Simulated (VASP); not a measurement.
# YSi (Pm-3m) in VASP: a series of runs

YSi is run at these levels: PBE, PBEsol; tasks: single point.

All numbers are computed with VASP 6.6.1; they aren't measurements. Logs are shortened: lines on timing, memory, paths and dates and some standing lists are left out, and cuts for length are marked.

### 1 The cell of the first run

The structure is cubic, space group Pm-3m (No. 221). Conventional cell: a = 3.517 Å, b = 3.517 Å, c = 3.517 Å, α = 90.00°, β = 90.00°, γ = 90.00°. Y (site symmetry m-3m) has 8 Si at 3.05 Å and 6 Y at 3.52 Å within 4.0 Å. Si (site symmetry m-3m) has 8 Y at 3.05 Å and 6 Si at 3.52 Å within 4.0 Å.

### 2 Single point, PBE (21.74 Å³/atom)

Input file INCAR:

```
  PREC = Accurate
  ENCUT = 500
  EDIFF = 1E-6
  ISMEAR = 0
  SIGMA = 0.05
  LREAL = F
  LASPH = T
  NELM = 120
  ALGO = Normal
  ISIF = 2
  LWAVE = F
  LCHARG = F
  GGA = PE
  NBANDS = 14
  GGA_COMPAT = F
```

Input file KPOINTS:

```
Automatic mesh
0
Gamma
  10 10 10
```

Input file POSCAR:

```
YSi
1.0
    3.5165959053      0.0000000000      0.0000000000
    0.0000000000      3.5165959053      0.0000000000
    0.0000000000      0.0000000000      3.5165959053
Y Si
1 1
Direct
    0.0000000000      0.0000000000      0.0000000000
    0.5000000000      0.5000000000      0.5000000000
```

Potentials or basis: VASP PAW PBE potentials, release 64 (Y_sv, Si).

Started as:

```sh
$ cat potpaw_PBE.64/Y_sv/POTCAR potpaw_PBE.64/Si/POTCAR > POTCAR
$ mpirun -np 1 vasp_std > vasp.out
```

OUTCAR:

```text
PREC = Accurate
   ENCUT = 500
   EDIFF = 1E-6
   ISMEAR = 0
   LREAL = F
   LASPH = T
   NELM = 120
   ISIF = 2
   GGA = PE

 ion  position               nearest neighbor table
   1  0.000  0.000  0.000-   2 3.05   2 3.05   2 3.05   2 3.05   2 3.05   2 3.05   2 3.05   2 3.05

   2  0.500  0.500  0.500-   1 3.05   1 3.05   1 3.05   1 3.05   1 3.05   1 3.05   1 3.05   1 3.05

  LATTYP: Found a simple cubic cell.
 ALAT       =     3.5165959053

  Lattice vectors:

 A1 = (   3.5165959053,   0.0000000000,   0.0000000000)
 A2 = (   0.0000000000,   3.5165959053,   0.0000000000)
 A3 = (   0.0000000000,   0.0000000000,   3.5165959053)

Analysis of symmetry for initial positions (statically):
=====================================================================
 Subroutine PRICEL returns:
 Original cell was already a primitive cell.

 Routine SETGRP: Setting up the symmetry group for a
 simple cubic supercell.

 Subroutine GETGRP returns: Found 48 space group operations
 (whereof 48 operations were pure point group operations)
 out of a pool of 48 trial point group operations.

The static configuration has the point symmetry O_h .

Analysis of symmetry for dynamics (positions and initial velocities):
=====================================================================
 Subroutine PRICEL returns:
 Original cell was already a primitive cell.

 Routine SETGRP: Setting up the symmetry group for a
 simple cubic supercell.

 Subroutine GETGRP returns: Found 48 space group operations
 (whereof 48 operations were pure point group operations)
 out of a pool of 48 trial point group operations.

The dynamic configuration has the point symmetry O_h .

 Subroutine INISYM returns: Found 48 space group operations
 (whereof 48 operations are pure point group operations),
 and found     1 'primitive' translations

----------------------------------------------------------------------------------------

                                     Primitive cell

  volume of cell :      43.4878

  direct lattice vectors                    reciprocal lattice vectors
     3.516595905  0.000000000  0.000000000     0.284365912  0.000000000  0.000000000
     0.000000000  3.516595905  0.000000000     0.000000000  0.284365912  0.000000000
     0.000000000  0.000000000  3.516595905     0.000000000  0.000000000  0.284365912

  length of vectors
     3.516595905  3.516595905  3.516595905     0.284365912  0.284365912  0.284365912

  position of ions in fractional coordinates (direct lattice)
     0.000000000  0.000000000  0.000000000
     0.500000000  0.500000000  0.500000000

  ion indices of the primitive-cell ions
   primitive index   ion index
                 1           1
                 2           2

----------------------------------------------------------------------------------------

 KPOINTS: Automatic mesh

Automatic generation of k-mesh.
 Grid dimensions read from file:
 generate k-points for:   10   10   10

 Generating k-lattice:

  Cartesian coordinates                     Fractional coordinates (reciprocal lattice)
     0.028436591  0.000000000  0.000000000     0.100000000  0.000000000  0.000000000
     0.000000000  0.028436591  0.000000000     0.000000000  0.100000000  0.000000000
     0.000000000  0.000000000  0.028436591     0.000000000  0.000000000  0.100000000

  Length of vectors
     0.028436591  0.028436591  0.028436591

  Shift w.r.t. Gamma in fractional coordinates (k-lattice)
     0.000000000  0.000000000  0.000000000

 Subroutine IBZKPT returns following result:
 ===========================================

 Found     56 irreducible k-points:

 Following reciprocal coordinates:
            Coordinates               Weight
  0.000000  0.000000  0.000000      1.000000
  0.100000  0.000000  0.000000      6.000000
  0.200000  0.000000  0.000000      6.000000
  0.300000  0.000000  0.000000      6.000000
  0.400000  0.000000  0.000000      6.000000
  0.500000  0.000000  0.000000      3.000000
[... 16 lines left out ...]
  0.200000  0.100000  0.100000     24.000000
  0.300000  0.100000  0.100000     24.000000
 [... further k-points ...]
   k-points           NKPTS =     56   k-points in BZ     NKDIM =     56   number of bands    NBANDS=     14
   number of dos      NEDOS =    301   number of ions     NIONS =      2
   total plane-waves  NPLWV =  21952
   dimension x,y,z NGX =    28 NGY =   28 NGZ =   28
   dimension x,y,z NGXF=    56 NGYF=   56 NGZF=   56
   ions per type =               1   1
   NGX,Y,Z   is equivalent  to a cutoff of  13.24, 13.24, 13.24 a.u.
   NGXF,Y,Z  is equivalent  to a cutoff of  26.47, 26.47, 26.47 a.u.
 SYSTEM =  unknown system
   PREC   = accura    normal or accurate (medium, high low for compatibility)
   ISTART =      0    job   : 0-new  1-cont  2-samecut
   ICHARG =      2    charge: 1-file 2-atom 10-const
   ISPIN  =      1    spin polarized calculation?
   LNONCOLLINEAR =      F non collinear calculations
   LSORBIT =      F    spin-orbit coupling
   LASPH  =      T    aspherical Exc in radial PAW
   ENCUT  =  500.0 eV  36.75 Ry    6.06 a.u.   6.41  6.41  6.41*2*pi/ulx,y,z
   NELM   =    120;   NELMIN=  2; NELMDL= -5     # of ELM steps
   EDIFF  = 0.1E-05   stopping-criterion for ELM
   LREAL  =      F    real-space projection
   EDIFFG = 0.1E-04   stopping-criterion for IOM
   NSW    =      0    number of steps for IOM
   IBRION =     -1    ionic relax: 0-MD 1-quasi-New 2-CG
   NFREE  =      0    steps in history (QN), initial steepest desc. (CG)
   ISIF   =      2    stress and relaxation
   ISYM   =      2    0-nonsym 1-usesym 2-fastsym
   POTIM  = 0.5000    time-step for ionic-motion
   TEBEG  =    0.0;   TEEND  =   0.0 temperature during run
   PSTRESS=    0.0 pullay stress
   NELECT =      15.0000    total number of electrons
   NUPDOWN=      -1.0000    fix difference up-down
   EMIN   =  10.00;   EMAX   =-10.00  energy-range for DOS
   EFERMI =   0.00;   METHOD = LEGACY
   ISMEAR =     0;   SIGMA  =   0.05  broadening in eV -4-tet -1-fermi 0-gaus
   EFERMI_NEDOS =   21; number of points for ismear=-14 and -15
   IALGO  =     38    algorithm
   IMIX   =      4    mixing-type and parameters
     AMIX     =   0.40;   BMIX     =  1.00
     AMIX_MAG =   1.60;   BMIX_MAG =  1.00
  volume/ion in A,a.u.               =      21.74       146.74
  Fermi-wavevector in a.u.,A,eV,Ry     =   1.148108  2.169610 17.934550  1.318152
  Thomas-Fermi vector in A             =   2.284785
   LORBIT       =      0    0 simple, 1 ext, 2 COOP (PROOUT), +10 PAW based schemes
   GGA     = PE    functional components
   LHFCALC =     F    Hartree Fock is set to
   AEXX    =    0.0000 exact exchange contribution
   IVDW    =     0    specifies the selected vdW correction
   LEPSILON=     F    determine dielectric tensor
   LRPA    =     F    only Hartree local field effects (RPA)
 non-spin polarized calculation
 Gauss-broadening in eV      SIGMA  =   0.05
  energy-cutoff  :      500.00
  volume of cell :       43.49
 maximum number of plane-waves:      1141
 NGX is ok and might be reduce to    28
   NGX = 13   NGY = 13   NGZ = 13

 number of electron      15.0000001 magnetization

 Free energy of the ion-electron system (eV)
  ---------------------------------------------------
  ext. energy  EPLUGINS =         0.00000000
  ---------------------------------------------------
  free energy    TOTEN  =       -12.70599623 eV

  energy without entropy =      -12.70162326  energy(sigma->0) =      -12.70380975

 E-fermi :   5.7903     XC(G=0): -10.3814

 val. band max:        5.7771453174   @ k =   0.4000   0.4000   0.1000
 cond. band min:       5.7975712587   @ k =   0.3000   0.1000   0.1000
 fundamental gap:      0.0204259413
 Fermi energy:         5.7903193820

 k-point     1 :       0.0000    0.0000    0.0000
  band No.  band energies     occupation
      1     -36.9090      2.00000
      2     -16.7668      2.00000
      3     -16.7668      2.00000
      4     -16.7668      2.00000
      5      -3.8346      2.00000
      6       4.8231      2.00000
      7       4.8231      2.00000
      8       7.2645      0.00000
      9       7.2645      0.00000
     10       7.2645      0.00000
     11       9.6391      0.00000
     12       9.6391      0.00000
     13       9.6391      0.00000
     14      11.6869      0.00000

 k-point     2 :       0.1000    0.0000    0.0000
  band No.  band energies     occupation
      1     -36.9062      2.00000
      2     -16.8087      2.00000
      3     -16.7630      2.00000
      4     -16.7630      2.00000
      5      -3.6985      2.00000
      6       4.5513      2.00000
      7       4.9051      2.00000
      8       7.0201      0.00000
      9       7.0201      0.00000
     10       7.2147      0.00000
     11       9.6843      0.00000
     12       9.9225      0.00000
     13       9.9225      0.00000
     14      12.1786      0.00000

 k-point     3 :       0.2000    0.0000    0.0000
  band No.  band energies     occupation
      1     -36.8987      2.00000
      2     -16.9165      2.00000
      3     -16.7530      2.00000
      4     -16.7530      2.00000
      5      -3.3083      2.00000
      6       3.6551      2.00000
      7       5.1387      2.00000
      8       6.5244      0.00000
      9       6.5244      0.00000
     10       7.6212      0.00000
     11       9.8076      0.00000
     12      10.5692      0.00000
     13      10.5692      0.00000
     14      12.9795      0.00000
[... 324 lines left out ...]
 k-point    23 :       0.2000    0.1000    0.1000
  band No.  band energies     occupation
      1     -36.8931      2.00000
      2     -16.9071      2.00000
      3     -16.7924      2.00000
      4     -16.7861      2.00000
      5      -3.0783      2.00000
      6       3.8103      2.00000
      7       4.7541      2.00000
      8       5.6655      1.99958
      9       6.8098      0.00000
     10       8.0025      0.00000
     11       9.3673      0.00000
     12      10.5742      0.00000
     13      10.7890      0.00000
     14      13.6982      0.00000

 k-point    24 :       0.3000    0.1000    0.1000
  band No.  band energies     occupation
      1     -36.8839      2.00000
      2     -17.0343      2.00000
      3     -16.7788      2.00000
      4     -16.7730      2.00000
      5      -2.5372      2.00000
      6       2.6332      2.00000
      7       4.9042      2.00000
      8       5.7976      0.83748
      9       6.3711      0.00000
     10       8.7444      0.00000
     11       9.3082      0.00000
     12      11.1690      0.00000
     13      11.4749      0.00000
     14      12.6620      0.00000

 [... further k-points ...]

------------------------ aborting loop because EDIFF is reached ----------------------------------------

  FORCE on cell =-STRESS in cart. coord.  units (eV):
  Direction    XX          YY          ZZ          XY          YZ          ZX
  --------------------------------------------------------------------------------------
  -------------------------------------------------------------------------------------
  Total        0.3855656      0.3855656      0.3855656      0.0000000     -0.0000000      0.0000000
  in kB       14.2050081     14.2050081     14.2050081      0.0000000     -0.0000000      0.0000000
  external PRESSURE =      14.2050081 kB  Pullay stress =       0.0000000 kB

 VOLUME and BASIS-vectors are now :
 -----------------------------------------------------------------------------
  energy-cutoff  :      500.00
  volume of cell :       43.49
      direct lattice vectors                 reciprocal lattice vectors
     3.516595905  0.000000000  0.000000000     0.284365912  0.000000000  0.000000000
     0.000000000  3.516595905  0.000000000     0.000000000  0.284365912  0.000000000
     0.000000000  0.000000000  3.516595905     0.000000000  0.000000000  0.284365912

 POSITION                                       TOTAL-FORCE (eV/Angst)
 -----------------------------------------------------------------------------------
      0.00000      0.00000      0.00000         0.000000      0.000000      0.000000
      1.75830      1.75830      1.75830         0.000000      0.000000      0.000000
 -----------------------------------------------------------------------------------
    total drift:                               -0.000000      0.000000     -0.000000

  FREE ENERGIE OF THE ION-ELECTRON SYSTEM (eV)
  ---------------------------------------------------
  free  energy   TOTEN  =       -12.7059962340 eV

  energy  without entropy=      -12.7016232647  energy(sigma->0) =      -12.70380975
```

It took 36 s on 1 thread of Intel Xeon (Emerald Rapids), shared host; peak memory 0.19 GiB.

Results:

```yaml
Free_energy: -12.7060 eV
Pressure: 1.4 GPa
Band_gap_on_the_k_mesh: zero (an odd number of electrons rules out a gap without spin polarisation)
```

Caveat: an odd number of electrons without spin polarisation forces a metal; a magnetic or distorted state may lie lower.

### 3 Single point, PBE (22.63 Å³/atom)

This run uses another cell than the first one, of 22.63 Å³/atom.

Input file INCAR:

```
ALGO     = Normal         # electronic algorithm
EDIFF    = 1E-6           # SCF threshold, eV
ENCUT    = 500            # plane-wave cutoff, eV
GGA      = PE             # functional
GGA_COMPAT= F            
ISIF     = 2              # what is computed and relaxed
ISMEAR   = 0              # smearing method
LASPH    = T              # aspherical terms in the spheres
LCHARG   = F              # write CHGCAR
LREAL    = F              # projectors in reciprocal space
LWAVE    = F              # write WAVECAR
NBANDS   = 14             # bands
NELM     = 120            # most SCF steps
PREC     = Accurate       # precision mode
SIGMA    = 0.05           # smearing width, eV
```

Input file KPOINTS:

```
k-points
0
Gamma
  10 10 10
```

Input file POSCAR:

```
YSi
1.0
    3.5638041681      0.0000000000      0.0000000000
    0.0000000000      3.5638041681      0.0000000000
    0.0000000000      0.0000000000      3.5638041681
Y Si
1 1
Direct
    0.0000000000      0.0000000000      0.0000000000
    0.5000000000      0.5000000000      0.5000000000
```

Potentials or basis: VASP PAW PBE potentials, release 64 (Y_sv, Si).

Started as:

```sh
$ cat potpaw_PBE.64/Y_sv/POTCAR potpaw_PBE.64/Si/POTCAR > POTCAR
$ mpirun -np 1 vasp_std > vasp.out
```

Wall time 57 s (1 thread of Intel Xeon 8481C, shared host); peak memory 0.19 GiB.

The run converged. Its results:

| Quantity | Value |
| --- | --- |
| Free energy | -12.7055 eV |
| Pressure | -1.5 GPa |
| Band gap on the k mesh | zero (an odd number of electrons rules out a gap without spin polarisation) |

Levels at points of the mesh, in eV from the Fermi level:
```csv
k point,band 6,band 7,band 8,band 9,band 10,band 11
"(0.00, 0.00, 0.00)",-0.87,-0.87,1.40,1.40,1.40,3.72
"(0.50, 0.00, 0.00)",-4.83,-0.14,-0.14,0.22,4.21,4.89
"(0.50, 0.50, 0.00)",-2.35,-2.35,-0.81,1.85,1.85,2.79
"(0.50, 0.50, 0.50)",-3.55,-3.55,-3.55,3.53,3.53,3.53
```

Caveat: an odd number of electrons without spin polarisation forces a metal; a magnetic or distorted state may lie lower.

### 4 Single point, PBEsol

This run uses another cell than the first one, of 22.19 Å³/atom.

INCAR: that of step 3 with these lines changed.

```diff
@@ -3,3 +3,3 @@
 ENCUT    = 500            # plane-wave cutoff, eV
-GGA      = PE             # functional
+GGA      = PS             # functional
 GGA_COMPAT= F            
@@ -8,4 +8,6 @@
 LASPH    = T              # aspherical terms in the spheres
-LCHARG   = F              # write CHGCAR
+LCHARG   = T              # write CHGCAR
+LELF     = T              # ELF
 LREAL    = F              # projectors in reciprocal space
+LVHAR    = T            
 LWAVE    = F              # write WAVECAR
```

KPOINTS is that of step 3.

Input file POSCAR:

```
YSi
1.0
    3.5403574092      0.0000000000      0.0000000000
    0.0000000000      3.5403574092      0.0000000000
    0.0000000000      0.0000000000      3.5403574092
Y Si
1 1
Direct
    0.0000000000      0.0000000000      0.0000000000
    0.5000000000      0.5000000000      0.5000000000
```

Started as:

```sh
$ cat potpaw_PBE.64/Y_sv/POTCAR potpaw_PBE.64/Si/POTCAR > POTCAR
$ mpirun -np 1 vasp_std > vasp.out
```

Wall time 34 s (1 thread of Intel Xeon 8481C, shared host); peak memory 0.19 GiB.

Results (log left out):

| Property | Result |
| --- | --- |
| Free energy | -13.5269 eV |
| Pressure | -2.8 GPa |
| Band gap on the k mesh | zero (an odd number of electrons rules out a gap without spin polarisation) |

Levels at points of the mesh, in eV from the Fermi level:
```
           k point  band 4  band 5  band 6  band 7  band 8  band 9  band 10  band 11  band 12  band 13
(0.00, 0.00, 0.00)  -22.51   -9.52   -0.94   -0.94    1.46    1.46     1.46     3.79     3.79     3.79
(0.50, 0.00, 0.00)  -22.48   -7.39   -4.91   -0.15   -0.15    0.18     4.31     4.87     5.21     6.71
(0.50, 0.50, 0.00)  -22.44   -7.21   -2.36   -2.36   -0.87    1.85     1.85     2.86     3.87     5.62
(0.50, 0.50, 0.50)  -22.78   -5.09   -3.63   -3.63   -3.63    3.58     3.58     3.58     5.78     5.78
```

Caveat: the PAW data sets were made with another functional, which shifts forces and pressure a little; an odd number of electrons without spin polarisation forces a metal; a magnetic or distorted state may lie lower.

### 5 Single point, PBE (23.08 Å³/atom)

This run uses another cell than the first one, of 23.08 Å³/atom.

Input file INCAR:

```
SYSTEM = YSi
PREC = Accurate
ENCUT = 500
EDIFF = 1E-6
ISMEAR = 0
SIGMA = 0.05
LREAL = .FALSE.
LASPH = .TRUE.
NELM = 120
ALGO = Normal
ISIF = 2
LWAVE = .FALSE.
LCHARG = .FALSE.
GGA = PE
NBANDS = 14
GGA_COMPAT = .FALSE.
```

Input file KPOINTS:

```
regular mesh
0
G
  10 10 10
  0 0 0
```

Input file POSCAR:

```
YSi
1.0
    3.5869464020      0.0000000000      0.0000000000
    0.0000000000      3.5869464020      0.0000000000
    0.0000000000      0.0000000000      3.5869464020
Y Si
1 1
Direct
    0.0000000000      0.0000000000      0.0000000000
    0.5000000000      0.5000000000      0.5000000000
```

Started as:

```sh
$ cat potpaw_PBE.64/Y_sv/POTCAR potpaw_PBE.64/Si/POTCAR > POTCAR
$ mpirun -np 1 vasp_std > vasp.out
```

Wall time 25 s (1 thread of Intel Xeon 8481C, shared host); peak memory 0.19 GiB.

The run converged. Its results:

```yaml
Free_energy: -12.6938 eV
Pressure: -2.7 GPa
Band_gap_on_the_k_mesh: zero (an odd number of electrons rules out a gap without spin polarisation)
```

Levels at points of the mesh, in eV from the Fermi level:
| k point | band 6 | band 7 | band 8 | band 9 | band 10 | band 11 |
| --- | --- | --- | --- | --- | --- | --- |
| (0.00, 0.00, 0.00) | -0.82 | -0.82 | 1.37 | 1.37 | 1.37 | 3.65 |
| (0.50, 0.00, 0.00) | -4.76 | -0.13 | -0.13 | 0.24 | 4.13 | 4.91 |
| (0.50, 0.50, 0.00) | -2.33 | -2.33 | -0.80 | 1.84 | 1.84 | 2.74 |
| (0.50, 0.50, 0.50) | -3.47 | -3.47 | -3.47 | 3.46 | 3.46 | 3.46 |

Caveat: an odd number of electrons without spin polarisation forces a metal; a magnetic or distorted state may lie lower.

(Continued in part 2 of 2.)

The gap in the log of VASP goes by the Fermi energy; the results here count the filled bands.